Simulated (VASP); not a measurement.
# Li2Pt: structure and properties in VASP, part 3 of 5

Aim: relax Li2Pt, then compute properties on the relaxed cell. The start is a cell from a database of measured crystal structures.

VASP 6.6.1; LDA; plane waves and PAW (Li_sv, Pt).

So far. Step 4 (Density, ELF and potential (LDA)): In this run the pressure is 0.00 GPa, small enough to go on. Step 5 (Band structure (LDA)): There is no gap at this level.

### Step 6. Total and projected DOS (LDA)

Here the states are counted by energy and projected on the atoms. The mesh is finer than in the run before.

File INCAR:

```
SYSTEM = Li2Pt
PREC = Accurate
ENCUT = 650
EDIFF = 1E-06
NELM = 100
ISMEAR = -5
SIGMA = 0.2
LREAL = .FALSE.
ALGO = Normal
GGA = CA
NBANDS = 21
LASPH = .TRUE.
LORBIT = 11
LWAVE = .FALSE.
LCHARG = .FALSE.
KPAR = 2
NEDOS = 2001
```

File POSCAR:

```
Li2Pt
1.0
    4.0457325160      0.0000000000      0.0000000000
   -2.0228662580      3.5037071357      0.0000000000
    0.0000000000      0.0000000000      2.6491472347
Li Pt
2 1
Direct
    0.3333333333      0.6666666667      0.5000000000
    0.6666666667      0.3333333333      0.5000000000
    0.0000000000      0.0000000000      0.0000000000
```

File KPOINTS:

```
Automatic mesh
0
Gamma
9 9 12
0 0 0
```

PAW data sets: Li_sv and Pt (LDA family, release 64).

On the command line:

```sh
> mpirun -np 2 vasp_std
```

The log of the run:

```text
[... set-up lines as in an earlier step ...]
 entering main loop
       N       E                     dE             d eps       ncg     rms          rms(c)
DAV:   1     0.951450510516E+02    0.95145E+02   -0.75494E+03  3536   0.923E+02
DAV:   2    -0.577259572879E+01   -0.10092E+03   -0.90535E+02  4030   0.221E+02
DAV:   3    -0.137771482747E+02   -0.80046E+01   -0.77345E+01  6373   0.452E+01
DAV:   4    -0.139817639108E+02   -0.20462E+00   -0.20295E+00  4287   0.733E+00
DAV:   5    -0.139843937055E+02   -0.26298E-02   -0.26200E-02  4463   0.725E-01    0.796E+00
DAV:   6    -0.133610359519E+02    0.62336E+00   -0.17014E+00  3907   0.992E+00    0.231E+00
DAV:   7    -0.132009069207E+02    0.16013E+00   -0.16320E-01  3878   0.326E+00    0.101E+00
DAV:   8    -0.131849171341E+02    0.15990E-01   -0.93233E-03  5167   0.573E-01    0.385E-01
DAV:   9    -0.131842356677E+02    0.68147E-03   -0.33373E-03  4733   0.413E-01    0.870E-02
DAV:  10    -0.131838983810E+02    0.33729E-03   -0.87200E-05  4811   0.604E-02    0.149E-02
DAV:  11    -0.131839657883E+02   -0.67407E-04   -0.77349E-06  4434   0.196E-02    0.334E-03
DAV:  12    -0.131840098629E+02   -0.44075E-04   -0.26161E-07  2893   0.333E-03    0.568E-04
DAV:  13    -0.131840104640E+02   -0.60110E-06   -0.26688E-08  2389   0.985E-04
   1 F= -.13184010E+02 E0= -.13184010E+02  d E =0.000000E+00
 -----------------------------------------------------------------------------
|                                                                             |
|           W    W    AA    RRRRR   N    N  II  N    N   GGGG   !!!           |
|           W    W   A  A   R    R  NN   N  II  NN   N  G    G  !!!           |
|           W    W  A    A  R    R  N N  N  II  N N  N  G       !!!           |
|           W WW W  AAAAAA  RRRRR   N  N N  II  N  N N  G  GGG   !            |
|           WW  WW  A    A  R   R   N   NN  II  N   NN  G    G                |
|           W    W  A    A  R    R  N    N  II  N    N   GGGG   !!!           |
|                                                                             |
|     Tetrahedron method does not include variations of the Fermi             |
|     occupations, so forces and stress will be inaccurate. We suggest        |
|     using a different smearing scheme ISMEAR = 1 or 2 for metals in         |
|     relaxations.                                                            |
|                                                                             |
 -----------------------------------------------------------------------------
```

It took 17 s on 2 MPI ranks of Intel Xeon 6975P-C (Granite Rapids), shared host; peak memory 0.41 GiB.

From OUTCAR (step 6):

```text
   k-points           NKPTS =     84   k-points in BZ     NKDIM =     84   number of bands    NBANDS=     21

   NELECT =      16.0000    total number of electrons

 E-fermi :   5.7179

 k-point     1 :       0.0000    0.0000    0.0000
  band No.  band energies     occupation
    ...
      4       1.1445      2.00000
      5       2.1939      2.00000
      6       2.1939      2.00000
      7       4.9895      2.00000
      8       4.9895      2.00000
      9       9.9184      0.00000
     10       9.9184      0.00000
     11      12.6069      0.00000
     12      12.6069      0.00000
     13      15.4128      0.00000
    ...

  Total        0.1455317      0.1455317     -0.2603337      0.0000000      0.0000000      0.0000000
  in kB        6.2092209      6.2092209    -11.1073368      0.0000000      0.0000000      0.0000000
  external PRESSURE =       0.4370350 kB  Pullay stress =       0.0000000 kB

 POSITION                                       TOTAL-FORCE (eV/Angst)
 -----------------------------------------------------------------------------------
     -0.00000      2.33580      1.32457         0.000000     -0.000000      0.000000
      2.02287      1.16790      1.32457        -0.000000      0.000000      0.000000
      0.00000      0.00000      0.00000        -0.000000      0.000000      0.000000
 -----------------------------------------------------------------------------------
    total drift:                                0.000000      0.000000     -0.000000

  FREE ENERGIE OF THE ION-ELECTRON SYSTEM (eV)
  ---------------------------------------------------
  free  energy   TOTEN  =       -13.1840104640 eV

  energy  without entropy=      -13.1840104640  energy(sigma->0) =      -13.18401046

[... 6 parts as in an earlier step ...]

[... 10 further parts left out ...]
```

With tetrahedra the forces and stress of a metal are not exact derivatives of the energy.

Numbers from this step:

```
electronic steps       : 13
irreducible k points   : 84
free energy (TOTEN)    : -13.18 eV
Fermi energy           : 5.718 eV
pressure               : 0.04370 GPa
DOS at the Fermi level : 0.7804 states/eV/cell
```

The density of states has structure finer than the step of the table below, so its rows give means over 1 eV, whole bins alone (the curve runs from -12.0 to 7.94 eV). Peaks (eV: height): total -4.1: 4.40, -3.4: 4.76, -3.1: 4.86, -2.4: 5.42; Pt d -3.4: 3.30, -3.1: 3.27, -2.4: 4.30, -2.1: 3.54; Pt p -3.1: 0.186, -1.8: 0.155, 0.7: 0.255, 6.5: 0.108; Pt s -6.1: 0.383, -4.1: 0.221, -3.2: 0.184, -2.4: 0.183; Li p -3.4: 0.0932, 1.5: 0.0941, 6.6: 0.284.

States under -12.0 eV and over 7.9 eV are left out. Table of density of states by energy, zero at the Fermi level; means over each step; values in states/eV/cell:

```tsv
energy (eV)	total	Pt d	Pt p	Pt s	Li p	Li s
-8	0	0	0	0	0	0
-7	0.0487	0.00617	4.0e-4	0.0226	2.4e-4	0.00239
-6	0.557	0.128	0.0120	0.234	0.00888	0.0142
-5	0.414	0.0729	0.0209	0.146	0.00962	0.0128
-4	2.77	1.92	0.0480	0.131	0.0424	0.0424
-3	3.51	2.52	0.0853	0.0979	0.0644	0.0327
-2	3.20	2.51	0.0891	0.121	0.0378	0.00968
-1	1.19	0.886	0.0815	0.0304	0.0158	0.0103
0	0.755	0.229	0.166	0.0173	0.0367	0.0244
1	0.964	0.176	0.206	0.0156	0.0843	0.0202
2	0.739	0.160	0.144	0.0103	0.0737	0.00960
3	0.646	0.155	0.125	0.00697	0.0682	0.00742
4	0.522	0.106	0.103	0.00661	0.0623	0.00508
5	0.432	0.0963	0.0654	0.0224	0.0537	0.00407
6	0.482	0.0860	0.0521	0.0559	0.0625	0.00834
7	0.741	0.109	0.0559	0.0441	0.142	0.0176
```

The finer mesh and the other smearing move the Fermi level by +0.12 eV from the 6×6×8 run, one measure of the sampling error in the zero of the bands above. Of the states within 0.3 eV of the Fermi level, the largest shares in the PAW spheres are Pt d 29 % and Pt p 23 %. The rest lies in smaller channels or between the spheres.

### Step 7. Vibrations at Γ (LDA)

Zone-centre modes test whether the atoms sit at a minimum within this cell. IBRION = 8 takes the force constants from linear response, which needs tightly converged orbitals.

File INCAR:

```
SYSTEM = Li2Pt
PREC = Accurate
ENCUT = 650
EDIFF = 1E-08
NELM = 100
ISMEAR = 1
SIGMA = 0.2
LREAL = .FALSE.
ALGO = Normal
GGA = CA
NBANDS = 14
LASPH = .TRUE.
LORBIT = 11
LWAVE = .FALSE.
LCHARG = .FALSE.
KPAR = 2
IBRION = 8
ISIF = 2
```

POSCAR is that of step 6.

File KPOINTS:

```
Automatic mesh
0
Gamma
11 11 14
0 0 0
```

On the command line:

```sh
> mpirun -np 2 vasp_std
```

The log of the run:

```text
[... set-up lines as in an earlier step ...]
 entering main loop
       N       E                     dE             d eps       ncg     rms          rms(c)
DAV:   1     0.854014845424E+02    0.85401E+02   -0.83891E+03  3592   0.138E+03
DAV:   2    -0.598373941311E+01   -0.91385E+02   -0.83833E+02  4226   0.283E+02
DAV:   3    -0.138664554056E+02   -0.78827E+01   -0.76918E+01  6862   0.554E+01
DAV:   4    -0.139825836332E+02   -0.11613E+00   -0.11588E+00  3940   0.954E+00
DAV:   5    -0.139847090650E+02   -0.21254E-02   -0.21251E-02  5194   0.957E-01    0.804E+00
DAV:   6    -0.133783865325E+02    0.60632E+00   -0.30598E+00  3842   0.153E+01    0.248E+00
DAV:   7    -0.132017091416E+02    0.17668E+00   -0.34125E-01  3758   0.544E+00    0.100E+00
DAV:   8    -0.131857656707E+02    0.15943E-01   -0.21838E-02  4726   0.103E+00    0.451E-01
DAV:   9    -0.131833034647E+02    0.24622E-02   -0.87572E-03  4686   0.764E-01    0.969E-02
DAV:  10    -0.131833303215E+02   -0.26857E-04   -0.17563E-04  4646   0.110E-01    0.262E-02
DAV:  11    -0.131833312612E+02   -0.93970E-06   -0.13738E-05  4992   0.333E-02    0.379E-03
DAV:  12    -0.131833312511E+02    0.10098E-07   -0.41486E-07  4412   0.583E-03    0.864E-04
DAV:  13    -0.131833312501E+02    0.10029E-08   -0.13076E-08  4288   0.933E-04
   1 F= -.13183331E+02 E0= -.13182345E+02  d E =-.296016E-02
 Linear response reoptimize wavefunctions to high precision
DAV:   1    -0.131833312495E+02    0.63437E-09   -0.25717E-09  3954   0.436E-04
DAV:   2    -0.131833312495E+02   -0.56389E-10   -0.44604E-10  2356   0.163E-04
 Linear response DOF=           4
 Linear response progress:
  Degree of freedom:   1/  4
       N       E                     dE             d eps       ncg     rms          rms(c)
RMM:   1    -0.186945077546E+00   -0.18695E+00    0.43868E+00 17065   0.248E+01
RMM:   2    -0.194311041149E+00   -0.73660E-02   -0.22553E-02 26050   0.122E+00    0.523E-02
RMM:   3    -0.194525863064E+00   -0.21482E-03   -0.41499E-03 33307   0.448E-01    0.213E-02
RMM:   4    -0.194609941722E+00   -0.84079E-04   -0.74740E-04 34731   0.196E-01    0.114E-02
RMM:   5    -0.194627308754E+00   -0.17367E-04   -0.61014E-05 34953   0.482E-02    0.239E-03
RMM:   6    -0.194630653707E+00   -0.33450E-05   -0.29818E-06 35467   0.248E-02    0.126E-03
RMM:   7    -0.194638689521E+00   -0.80358E-05    0.25431E-05 35926   0.173E-02    0.206E-04
RMM:   8    -0.194642083767E+00   -0.33942E-05    0.33318E-05 35183   0.134E-02    0.153E-04
RMM:   9    -0.194643768899E+00   -0.16851E-05    0.35363E-05 36040   0.110E-02    0.177E-04
RMM:  10    -0.194640986285E+00    0.27826E-05    0.34564E-05 33978   0.948E-03    0.349E-04
RMM:  11    -0.194649752784E+00   -0.87665E-05    0.29390E-05 31671   0.851E-03    0.729E-05
RMM:  12    -0.194650678991E+00   -0.92621E-06    0.27800E-05 35605   0.739E-03    0.707E-05
RMM:  13    -0.194651081973E+00   -0.40298E-06    0.24112E-05 35682   0.654E-03    0.106E-04
RMM:  14    -0.194652003396E+00   -0.92142E-06    0.19144E-05 34860   0.583E-03    0.119E-04
RMM:  15    -0.194652903681E+00   -0.90028E-06    0.14065E-05 34318   0.519E-03    0.128E-04
RMM:  16    -0.194653844686E+00   -0.94101E-06    0.12127E-05 32392   0.464E-03    0.127E-04
 first order change of Fermi-energy   0.31745E-06
 force on displaced ion       1 direction 1 :  -4.488  -0.000   0.000
 Linear response progress:
  Degree of freedom:   2/  4
       N       E                     dE             d eps       ncg     rms          rms(c)
RMM:   1    -0.189097017840E+00   -0.18910E+00    0.35470E+00  6735   0.196E+01
RMM:   2    -0.195080085396E+00   -0.59831E-02   -0.17550E-02  9450   0.107E+00    0.229E-02
RMM:   3    -0.195317316644E+00   -0.23723E-03   -0.27777E-03 11982   0.346E-01    0.136E-02
RMM:   4    -0.195362656118E+00   -0.45339E-04   -0.49040E-04 12671   0.152E-01    0.753E-03
RMM:   5    -0.195374760377E+00   -0.12104E-04   -0.53250E-05 12852   0.301E-02    0.211E-03
RMM:   6    -0.195382230021E+00   -0.74696E-05   -0.25181E-05 12944   0.135E-02    0.374E-04
RMM:   7    -0.195385958646E+00   -0.37286E-05   -0.13671E-05 13178   0.834E-03    0.213E-04
RMM:   8    -0.195391827983E+00   -0.58693E-05   -0.11999E-05 12745   0.589E-03    0.959E-05
RMM:   9    -0.195393346558E+00   -0.15186E-05   -0.81811E-06 13272   0.444E-03    0.459E-05
RMM:  10    -0.195394547303E+00   -0.12007E-05   -0.67195E-06 13212   0.354E-03    0.458E-05
RMM:  11    -0.195395528200E+00   -0.98090E-06   -0.49670E-06 12715   0.289E-03    0.347E-05
RMM:  12    -0.195395839038E+00   -0.31084E-06   -0.36723E-06 13102   0.242E-03    0.380E-05
RMM:  13    -0.195398699321E+00   -0.28603E-05   -0.27159E-06 11120   0.213E-03    0.714E-05
RMM:  14    -0.195396800093E+00    0.18992E-05   -0.21666E-06 11248   0.183E-03    0.193E-05
RMM:  15    -0.195397049573E+00   -0.24948E-06   -0.18430E-06 12496   0.155E-03    0.165E-05
RMM:  16    -0.195397110162E+00   -0.60590E-07   -0.16357E-06 13184   0.139E-03    0.205E-05
RMM:  17    -0.195397148696E+00   -0.38534E-07   -0.15304E-06 11941   0.126E-03    0.237E-05
RMM:  18    -0.195397166303E+00   -0.17607E-07   -0.14003E-06 12022   0.116E-03    0.271E-05
RMM:  19    -0.195397574644E+00   -0.40834E-06   -0.13295E-06 10970   0.109E-03    0.144E-05
RMM:  20    -0.195397580865E+00   -0.62209E-08   -0.12175E-06 12003   0.101E-03    0.173E-05
RMM:  21    -0.195397603060E+00   -0.22194E-07   -0.11385E-06  8634   0.940E-04    0.194E-05
RMM:  22    -0.195397610438E+00   -0.73786E-08   -0.10400E-06  9304   0.883E-04    0.217E-05
RMM:  23    -0.195397621296E+00   -0.10857E-07   -0.98955E-07  7994   0.830E-04    0.238E-05
RMM:  24    -0.195397638235E+00   -0.16939E-07   -0.90713E-07  6372   0.781E-04    0.256E-05
RMM:  25    -0.195397658808E+00   -0.20573E-07   -0.85321E-07  6642   0.731E-04    0.271E-05
RMM:  26    -0.195397673576E+00   -0.14768E-07   -0.77151E-07  6288   0.680E-04    0.287E-05
RMM:  27    -0.195397691343E+00   -0.17767E-07   -0.71096E-07  5850   0.642E-04    0.303E-05
 first order change of Fermi-energy   0.92502E-04
 force on displaced ion       1 direction 3 :  -0.000   0.000  -0.486
 Linear response progress:
  Degree of freedom:   3/  4
       N       E                     dE             d eps       ncg     rms          rms(c)
RMM:   1    -0.263018825846E+00   -0.26302E+00   -0.21406E-01 15518   0.308E+00
RMM:   2    -0.265102173049E+00   -0.20833E-02   -0.71100E-03 15388   0.488E-01    0.121E-01
RMM:   3    -0.265735283603E+00   -0.63311E-03   -0.71290E-04 16832   0.140E-01    0.671E-02
RMM:   4    -0.266598208500E+00   -0.86292E-03   -0.28322E-04 16673   0.103E-01    0.915E-03
RMM:   5    -0.266560202188E+00    0.38006E-04   -0.32530E-05 18784   0.265E-02    0.622E-03
RMM:   6    -0.266439203261E+00    0.12100E-03   -0.58647E-06 18593   0.109E-02    0.134E-03
RMM:   7    -0.266456938785E+00   -0.17736E-04   -0.98434E-07 19343   0.441E-03    0.237E-04
RMM:   8    -0.266456686999E+00    0.25179E-06   -0.72415E-07 20153   0.181E-03    0.184E-04
RMM:   9    -0.266457415182E+00   -0.72818E-06   -0.13093E-07 18946   0.987E-04    0.182E-04
RMM:  10    -0.266456347175E+00    0.10680E-05   -0.13933E-07 19107   0.498E-04    0.449E-05
RMM:  11    -0.266455969748E+00    0.37743E-06   -0.67363E-08 20276   0.241E-04    0.109E-05
RMM:  12    -0.266455938789E+00    0.30959E-07   -0.32264E-08 20325   0.111E-04    0.953E-06
RMM:  13    -0.266455826936E+00    0.11185E-06   -0.20439E-08 19574   0.611E-05    0.109E-06
RMM:  14    -0.266455838320E+00   -0.11385E-07   -0.19776E-08 19016   0.353E-05    0.621E-07
RMM:  15    -0.266455831934E+00    0.63869E-08   -0.20876E-09 18717   0.240E-05    0.261E-07
 first order change of Fermi-energy  -0.21912E-03
 force on displaced ion       3 direction 1 :  -3.832   0.000   0.000
 Linear response progress:
  Degree of freedom:   4/  4
       N       E                     dE             d eps       ncg     rms          rms(c)
RMM:   1    -0.229785092824E+00   -0.22979E+00   -0.21117E-01  6544   0.295E+00
RMM:   2    -0.231713897423E+00   -0.19288E-02   -0.79378E-03  6684   0.485E-01    0.920E-02
RMM:   3    -0.231387280647E+00    0.32662E-03   -0.55589E-04  7112   0.123E-01    0.510E-02
RMM:   4    -0.231187429807E+00    0.19985E-03   -0.29390E-04  7277   0.913E-02    0.999E-03
RMM:   5    -0.231213723426E+00   -0.26294E-04   -0.24129E-05  7515   0.276E-02    0.463E-03
RMM:   6    -0.231195427769E+00    0.18296E-04   -0.49772E-06  7988   0.107E-02    0.120E-03
RMM:   7    -0.231181056469E+00    0.14371E-04   -0.96509E-07  7968   0.426E-03    0.303E-04
RMM:   8    -0.231181105584E+00   -0.49115E-07   -0.45825E-07  8376   0.166E-03    0.119E-04
RMM:   9    -0.231181215271E+00   -0.10969E-06   -0.69664E-08  8610   0.676E-04    0.107E-04
RMM:  10    -0.231182127733E+00   -0.91246E-06   -0.46156E-10  7963   0.410E-04    0.341E-05
RMM:  11    -0.231182026489E+00    0.10124E-06   -0.68135E-08  8265   0.189E-04    0.535E-06
RMM:  12    -0.231181987493E+00    0.38996E-07    0.20830E-08  8683   0.939E-05    0.218E-06
RMM:  13    -0.231181982400E+00    0.50924E-08   -0.20191E-08  8645   0.518E-05    0.106E-06
 first order change of Fermi-energy   0.24096E-03
 force on displaced ion       3 direction 3 :  -0.000   0.000  -2.246
 Linear response finished
```

Run time: 5.3 min. Hardware: 2 MPI ranks; peak memory 1.5 GiB.

[end of part 3 of 5]

[Lines on the potential files, build, host, timing and source positions are cut from VASP's logs without a mark.]

[Logs are printed without paths, hosts, clocks, repeated set-up lines and the standing remarks that a program may print on its own settings, such as how far it seeks lower states.]

[Hosts, paths, dates, database ids (printed as entryN), source tags and the programs' standing remarks are cut or masked in the printed files.]

[A measured line is paired with the nearest computed mode of its activity, which favours agreement.]

[In band tables of VASP the shares of atoms and orbitals are scaled to a sum of 1 inside the atoms' spheres.]
